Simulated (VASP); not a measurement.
OSZICAR of a VASP run on ZnS (zinc blende):

File OSZICAR:
```
       N       E                     dE             d eps       ncg     rms          rms(c)
DAV:   1     0.887975768833E+02    0.88798E+02   -0.92618E+03   910   0.173E+03
DAV:   2    -0.173430319630E+01   -0.90532E+02   -0.85919E+02   960   0.291E+02
DAV:   3    -0.765793576971E+01   -0.59236E+01   -0.58975E+01  1145   0.761E+01
DAV:   4    -0.772900385615E+01   -0.71068E-01   -0.71034E-01  1025   0.864E+00
DAV:   5    -0.772997259914E+01   -0.96874E-03   -0.96872E-03  1130   0.104E+00    0.103E+01
DAV:   6    -0.728687453905E+01    0.44310E+00   -0.11800E+00  1123   0.463E+01    0.762E+00
DAV:   7    -0.726587488000E+01    0.21000E-01   -0.52390E-01   940   0.828E+00    0.352E+00
DAV:   8    -0.726160155106E+01    0.42733E-02   -0.84376E-03  1115   0.127E+00    0.949E-01
DAV:   9    -0.726088918826E+01    0.71236E-03   -0.16919E-03  1055   0.596E-01    0.116E-01
DAV:  10    -0.726090973579E+01   -0.20548E-04   -0.17304E-04  1053   0.159E-01    0.821E-02
DAV:  11    -0.726093512111E+01   -0.25385E-04   -0.35643E-05   958   0.729E-02    0.164E-02
DAV:  12    -0.726093531131E+01   -0.19020E-06   -0.29309E-06  1017   0.478E-02
   1 F= -.32165432E+01 E0= -.32165432E+01  d E =-.321654E+01
```

Task: Which electronic solver shows in the log?

Result: It is blocked Davidson (ALGO = Normal, or the opening steps of other solvers). The INCAR had ALGO = Normal.

Task: Can the final energy be trusted as converged?

Result: The calculation finished and met its thresholds. It stopped with EDIFF = 1E-6, NELM = 100, NSW = 40 and EDIFFG = -0.02 after 1 ionic step (PBEsol GGA, plane waves, VASP's PBE PAW potentials (set 64)).

The compound is ZnS in the zinc blende structure. This run, like the relaxation before it, is under an external pressure of 20 GPa (PSTRESS = 200), so F in the last line is the enthalpy E + PV (-3.217 eV), while the energy itself is -7.261 eV.
